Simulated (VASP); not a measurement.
# InS monolayer and its bilayer, part 2 of 2

Aim: relax InS monolayer, place its levels against the vacuum, then find how two sheets stack and bind.

VASP 6.6.1, plane waves and PAW; the level of theory is named at each step.

So far. Step 12 (A rigid stacking): Energy at zero smearing: -32.72792 eV.

### 13. Relaxing the bilayer

The lowest stacking relaxes at the monolayer's lattice.

File INCAR:

```
SYSTEM = InS
PREC = Normal
ENCUT = 350
EDIFF = 1E-06
NELM = 120
ISMEAR = 0
SIGMA = 0.03
LREAL = .FALSE.
ALGO = Fast
GGA = PE
IVDW = 12
NBANDS = 26
LORBIT = 11
LWAVE = .FALSE.
LCHARG = .FALSE.
KPAR = 4
IBRION = 2
NSW = 50
ISIF = 2
EDIFFG = -0.015
POTIM = 0.4
MAXMIX = 40
IDIPOL = 3
LDIPOL = .TRUE.
DIPOL = 0.5 0.5 0.5
```

File POSCAR:

```
InS
1.0
    3.8931376929      0.0000000000      0.0000000000
   -1.9465688465      3.3715561425      0.0000000000
    0.0000000000      0.0000000000     30.5013856936
In S
4 4
Direct
    0.3333333300      0.6666666700      0.3181863400
    0.3333333300      0.6666666700      0.4096721600
    0.6666666700      0.3333333300      0.5903278400
    0.6666666700      0.3333333300      0.6818136600
    0.6666666700      0.3333333300      0.2786758600
    0.6666666700      0.3333333300      0.4491826400
    0.0000000000      1.0000000000      0.5508173600
    0.0000000000      1.0000000000      0.7213241400
```

File KPOINTS:

```
Automatic mesh
0
Gamma
9 9 1
0 0 0
```

The projector-augmented-wave data sets are In and S (PBE family, release 64).

Launch:

```sh
$ mpirun -np 4 vasp_std
```

Run time: 2.2 min. Hardware: 4 MPI ranks of Intel Xeon 6975P-C (Granite Rapids), shared host; peak memory 1.1 GiB; 8.9 min of CPU time.

The run keeps the 6 symmetry operations of its start, so it cannot find a distortion of lower symmetry.

Step by step:

| step | energy less that of the first step (eV) | largest force (eV/Å) |
| --- | --- | --- |
| 1 | 0.0000 | 0.0496 |
| 2 | -0.0002 | 0.0337 |
| 3 | -0.0006 | 0.0522 |
| 4 | -0.0006 | 0.0573 |
| 5 | -0.0008 | 0.0502 |
| 6 | -0.0012 | 0.0328 |
| 7 | -0.0013 | 0.0621 |
| 8 | -0.0014 | 0.0542 |
| 9 | -0.0016 | 0.0408 |
| 10 | -0.0020 | 0.0666 |
| 11 | -0.0022 | 0.0647 |
| 12 | -0.0030 | 0.0580 |
| 13 | -0.0042 | 0.0454 |
| 14 | -0.0061 | 0.0230 |
| 15 | -0.0079 | 0.0668 |
| 16 | -0.0084 | 0.0423 |
| 17 | -0.0085 | 0.0355 |
| 18 | -0.0087 | 0.0234 |
| 19 | -0.0087 | 0.0238 |
| 20 | -0.0087 | 0.0123 |

The atoms that moved most (Å):

| atom | dx | dy | dz | length |
| --- | --- | --- | --- | --- |
| In1 | 0.000 | 0.000 | 0.118 | 0.118 |
| In4 | 0.000 | 0.000 | -0.118 | 0.118 |
| S5 | 0.000 | 0.000 | 0.117 | 0.117 |
| S8 | 0.000 | 0.000 | -0.117 | 0.117 |
| In2 | 0.000 | 0.000 | 0.117 | 0.117 |
| In3 | 0.000 | 0.000 | -0.117 | 0.117 |
| S7 | 0.000 | 0.000 | -0.111 | 0.111 |
| S6 | 0.000 | 0.000 | 0.111 | 0.111 |

Final coordinates:

```xyz
8
Lattice="3.8931 0.0000 0.0000 -1.9466 3.3716 0.0000 0.0000 0.0000 30.5014" Properties=species:S:1:pos:R:3
In    0.0000    2.2477    9.8232
In    0.0000    2.2477   12.6125
In    1.9466    1.1239   17.8890
In    1.9466    1.1239   20.6783
S     1.9466    1.1239    8.6173
S     1.9466    1.1239   13.8114
S    -1.9466    3.3716   16.6896
S    -1.9466    3.3716   21.8842
```

This step gave:

```yaml
electronic_cycles: 173
free_energy_toten: -32.74 eV
fermi_energy: -1.172 eV
dipole_moment: 0, 0, 0.001303 e·Å
gap_on_the_k_mesh: 1.372 eV
least_direct_gap_on_the_k_mesh: 1.407 eV
```

The run ended after 20 ionic steps, 0.009 eV below its first step, once the forces on the free atoms met EDIFFG = -0.015.

### 14. Levels and bands of the bilayer

The same static run as for one sheet shows what the neighbour does to the levels.

Edit INCAR of step 13 so:

```diff
@@ -16,8 +16,2 @@
 KPAR = 4
-IBRION = 2
-NSW = 50
-ISIF = 2
-EDIFFG = -0.015
-POTIM = 0.4
-MAXMIX = 40
 IDIPOL = 3
@@ -25 +19,4 @@
 DIPOL = 0.5 0.5 0.5
+LVHAR = .TRUE.
+LVACPOTAV = .TRUE.
+NEDOS = 1500
```

File POSCAR:

```
InS
1.0
    3.8931376929      0.0000000000      0.0000000000
   -1.9465688465      3.3715561425      0.0000000000
    0.0000000000      0.0000000000     30.5013856936
In S
4 4
Direct
    0.3333333300      0.6666666700      0.3220589477
    0.3333333300      0.6666666700      0.4135058729
    0.6666666700      0.3333333300      0.5864977889
    0.6666666700      0.3333333300      0.6779464079
    0.6666666700      0.3333333300      0.2825217851
    0.6666666700      0.3333333300      0.4528119162
    0.0000000000      0.0000000000      0.5471761458
    0.0000000000      0.0000000000      0.7174811356
```

KPOINTS is that of step 13.

File KPOINTS_OPT:

```
Line mode
14
Line-mode
Reciprocal
  0.00000000   0.00000000   0.00000000 GAMMA
  0.50000000   0.00000000   0.00000000 M

  0.50000000   0.00000000   0.00000000 M
  0.33333333   0.33333333   0.00000000 K

  0.33333333   0.33333333   0.00000000 K
  0.00000000   0.00000000   0.00000000 GAMMA
```

Launch:

```sh
$ mpirun -np 4 vasp_std
```

Wall time 37 s (4 MPI ranks); peak memory 1.1 GiB.

Numbers from this step:

| Property | Result |
| --- | --- |
| electronic cycles | 24 |
| Fermi energy | -1.215 eV |
| least gap on mesh and path | 1.372 eV |
| least direct gap on mesh and path | 1.407 eV |
| dipole moment | 0, 0, 0.001295 e·Å |
| vacuum levels | 4.801, 4.783 eV |
| ionisation potentials of the upper and lower face | 6.149, 6.131 eV |
| electron affinities of the upper and lower face | 4.777, 4.759 eV |

The electronic bands at the labelled points (eV, zero at the valence-band top; v1 is the highest filled band, c1 the lowest empty one):

| point | v4 | v3 | v2 | v1 | c1 | c2 | c3 | c4 |
| --- | --- | --- | --- | --- | --- | --- | --- | --- |
| Γ | -0.94 | -0.94 | -0.72 | -0.04 | 1.37 | 1.94 | 2.97 | 3.01 |
| 0.46 of the way | -1.41 | -1.33 | -0.44 | -0.17 | 2.57 | 2.70 | 3.10 | 3.25 |
| M | -1.86 | -1.77 | -1.15 | -1.05 | 1.98 | 2.12 | 2.45 | 2.60 |
| 0.46 of the way | -1.85 | -1.67 | -1.09 | -1.07 | 2.37 | 2.42 | 2.84 | 2.97 |
| K | -1.74 | -1.65 | -1.22 | -1.10 | 2.37 | 2.40 | 3.22 | 3.22 |
| 0.54 of the way | -1.70 | -1.67 | -0.42 | -0.25 | 2.85 | 2.91 | 3.36 | 3.41 |
| Γ | -0.94 | -0.94 | -0.72 | -0.04 | 1.37 | 1.94 | 2.97 | 3.01 |

Of the projections kept (In, S), the largest for each band there; the rest of the weight can lie on other orbitals:

| point | v4 | v3 | v2 | v1 | c1 | c2 | c3 | c4 |
| --- | --- | --- | --- | --- | --- | --- | --- | --- |
| Γ | S 0.77 | S 0.77 | S 0.63 | S 0.66 | In 0.53 | S 0.53 | In 0.79 | In 0.79 |
| M | S 0.69 | S 0.66 | In 0.63 | In 0.64 | In 0.67 | In 0.67 | In 0.68 | In 0.67 |
| K | S 0.71 | S 0.76 | In 0.77 | In 0.71 | In 0.70 | In 0.69 | In 0.67 | In 0.67 |
| Γ | S 0.77 | S 0.77 | S 0.63 | S 0.66 | In 0.53 | S 0.53 | In 0.79 | In 0.79 |

Zero at the Fermi level. The planar average of the electrostatic potential by height:

height (Å), planar average of the electrostatic potential (eV) and a bar from the least value:
```
        0       6.01 ##############################
        1       6.00 ##############################
        2       6.00 ##############################
        3       6.00 ##############################
        4       6.00 ##############################
        5       6.00 ##############################
        6       5.99 ##############################
        7       5.75 #############################
        8       0.37 ###################
        9      -8.90 #
       10      -6.21 ######
       11       2.05 ######################
       12      -3.12 ############
       13      -6.72 #####
       14      -7.18 ####
       15       4.87 ############################
       16       1.53 #####################
       17      -9.38 
       18      -6.45 ######
       19       1.63 #####################
       20      -2.43 ##############
       21      -6.60 #####
       22      -7.97 ###
       23       4.87 ############################
       24       5.96 ##############################
       25       6.01 ##############################
       26       6.02 ##############################
       27       6.02 ##############################
       28       6.02 ##############################
       29       6.02 ##############################
       30       6.02 ##############################
```

Density of states in the PAW spheres, an atom over height of the layer and energy from the Fermi level.

Ten even steps from '_' (0.00 states/eV) to '@' (1.21 states/eV), each cell a mean:
```
________________
________________
......::::......
::::::::::::::::
--====----======
**::--**##--::**
@@====%%%%====@@
%%====****--==%%
==----====----==
------====------
..::::--::::::..
__....______..__
__....____....__
................
::==--....--==::
::****::::####::
..**##::..**++..
________________
________________
________________
________________
________________
```
Columns: height of the layer (Å) from 8.6 to 21.9 (not evenly spaced); rows upwards: energy from the Fermi level (eV) from -7.9 to 0.5.

The map of layer states is cut here 0.5 eV above the Fermi level, so it leaves out the states above that.

The vacuum level lies 6.15 eV above the highest filled level at the upper face; both faces agree, as the slab has next to no dipole.

The program found no field-free point at its default tolerance, but its printed level agrees with the flat part of the planar average.

### 15. Derived quantities

This step: monolayer and bilayer, PBE + D3(BJ); plane waves and PAW (VASP 6.6.1).

Derived from the runs above.

This step gave:

```yaml
polarisability_per_area_of_the_slab_or_monolayer: 0.5402 Å
gap_with_spin_orbit: 1.856 eV
binding_energy: -17.83 meV/Å²
interlayer_gap: 2.878 Å
bilayer_gap: 1.372 eV
bilayer_level_below_vacuum: 6.149 eV
lattice_a: 3.893 Å
lattice_b: 3.893 Å
thickness: 5.201 Å
monolayer_gap: 1.852 eV
ionisation_potential_at_the_upper_face: 6.438 eV
```

VASP counts both for electrons: a positive EFIELD is a field along -c, and a positive dipole, in electrons times A, points along -c. Field, by row:

| EFIELD (eV/Å) | dipole along z of the monolayer (e Å) | energy change of the monolayer (eV) |
| --- | --- | --- |
| -0.1 | -0.04924 | -0.002461 |
| 0 | 0 | 0 |
| 0.1 | 0.04924 | -0.002461 |

Rigid sheets, 3.1 Å apart. Stackings, by row:

| stacking | energy above the lowest (meV/Å²) |
| --- | --- |
| same orientation, shift 0.33 0.67 | 0 |
| turned by 180 degrees, shift 0.00 0.00 | 0.01238 |
| turned by 180 degrees, shift 0.67 0.33 | 0.1927 |
| turned by 180 degrees, shift 0.33 0.67 | 12.15 |
| same orientation, shift 0.00 0.00 | 12.39 |

The polarisability is the slope of the dipole against the field, as a volume for each unit of area.

### 16. What came out

* lattice a: 3.89 Å
* monolayer gap: 1.85 eV
* gap with spin orbit: 1.86 eV
* binding energy: -17.8 meV/Å²
* interlayer gap: 2.88 Å
* bilayer gap: 1.37 eV
* polarisability per area of the slab or monolayer: 0.540 Å

The monolayer relaxes to a = 3.893 Å and has a gap of 1.85 eV. The ionisation potential is 6.44 eV at both faces. Of 5 rigid stackings the lowest has the upper sheet in the same orientation and shifted by (0.33, 0.67) in cell vectors, and the highest lies 12.4 meV/Å² above it. Relaxed, the sheets lie 2.88 Å apart and bind by 17.8 meV/Å². The next stacking lies close, and only the lowest was relaxed, so the order could change. The second sheet narrows the gap, to 1.37 eV. All runs are without spin polarisation. The bilayer keeps the monolayer's lattice, and only high-symmetry stackings were tried. Semilocal gaps are too small. Levels against the vacuum, binding and the bilayer's gap are without spin-orbit coupling.

[Lines on the potential files, build, host, timing and source positions are cut from VASP's logs without a mark.]

[Logs are printed without paths, hosts, clocks, repeated set-up lines and the standing remarks that a program may print on its own settings, such as how far it seeks lower states.]

[Hosts, paths, dates, database ids (printed as entryN), source tags and the programs' standing remarks are cut or masked in the printed files.]

[Runs that stopped without an error message from VASP are left out.]

[In band tables of VASP the shares of atoms and orbitals are scaled to a sum of 1 inside the atoms' spheres.]
